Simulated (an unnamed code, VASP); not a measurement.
## One calculation of CdCu, two programs

Contents of INCAR:

```
SYSTEM = CdCu
  ALGO = Normal
  EDIFF = 1E-6
  EDIFFG = -0.04
  ENCUT = 600
  GGA = PE
  IBRION = 2
  ISIF = 3
  ISMEAR = 0
  LASPH = .TRUE.
  LCHARG = .FALSE.
  LREAL = .FALSE.
  LWAVE = .FALSE.
  NELM = 60
  NSW = 90
  PREC = Accurate
  SIGMA = 0.1
```

KPOINTS

```
k-points
0
G
  6 6 6
  0 0 0
```

Contents of POSCAR:

```
CdCu
1.0
    0.0000000000      2.6700451900      2.6700451900
    2.6700451900      0.0000000000      2.6700451900
    2.6700451900      2.6700451900      0.0000000000
Cd Cu
1 1
Direct
    0.0000000000      0.0000000000      0.0000000000
    0.7500000000      0.7500000000      0.7500000000
```

Input for the unnamed code:

```yaml
crystal:
  lattice:
    - [0.0, 2.67004519, 2.67004519]
    - [2.67004519, 0.0, 2.67004519]
    - [2.67004519, 2.67004519, 0.0]
  atoms:
    - { symbol: Cd, position: [0.0, 0.0, 0.0] }
    - { symbol: Cu, position: [0.75, 0.75, 0.75] }
basis:
  ecutwfc: 420
kpoints:
  mp_grid: { grid: [6, 6, 6] }
hamiltonian:
  xc: pbe
scf:
  occupations: { method: gaussian, width: 0.1 }
  lower_state_search: "off"
output:
  forces: true
  stress: true
  eigenvalues: true
relax:
  adjacent_minimum: "off"
  f_tol: 0.04
  max_steps: 70
  cell: { stress_tol: 0.4 }
```

Change from the starting cell: species swapped into the CdS type (F-43m, No. 216).

Alike in both runs: task relaxation of cell and atoms; functional PBE; k mesh 6 × 6 × 6; occupations gaussian, width 0.1 eV; no spin polarisation.

|  | VASP | unnamed code |
| --- | --- | --- |
| version | VASP 6.6.1 | unnamed code |
| potentials or method | VASP PAW PBE potentials, release 64 (Cd, Cu) | scalar-relativistic, plane waves, PAW |
| plane-wave cutoff (eV) | 600 | 420 |
| valence electrons in the cell | 23 | 39 |

|  | VASP | unnamed code | unnamed code less VASP |
| --- | --- | --- | --- |
| gap on the k mesh at the Fermi level, each at its own relaxed structure (eV) | none | none | - |
| relaxed volume (Å³/atom) | 26.91 | 26.61 | -0.303 |
| relaxed cell length with the largest relative difference (Å) | 4.238 | 4.222 | -0.0159 |
| energy change over the relaxation (meV/atom) | -463 | -435 | +27.8 |

A gap of «none» marks a metal or a gap that the smearing closes. The two sets of potentials don't hold the same shells in valence.

Caveats: the volume moved by over 15 % (VASP).

Time and hardware:

- unnamed code: 14 s of wall time on 1 thread of an Arm Neoverse V2, started by `dft run input.yaml --threads 1 --pin off --max-ram 2048MiB --backend cpu --events-out ev --progress --plain --runs-dir out`.

Each run was timed once on a host shared with other jobs, which can slow it. The unnamed code's time covers its whole relaxation, of 8 steps. The unnamed code was a development build.
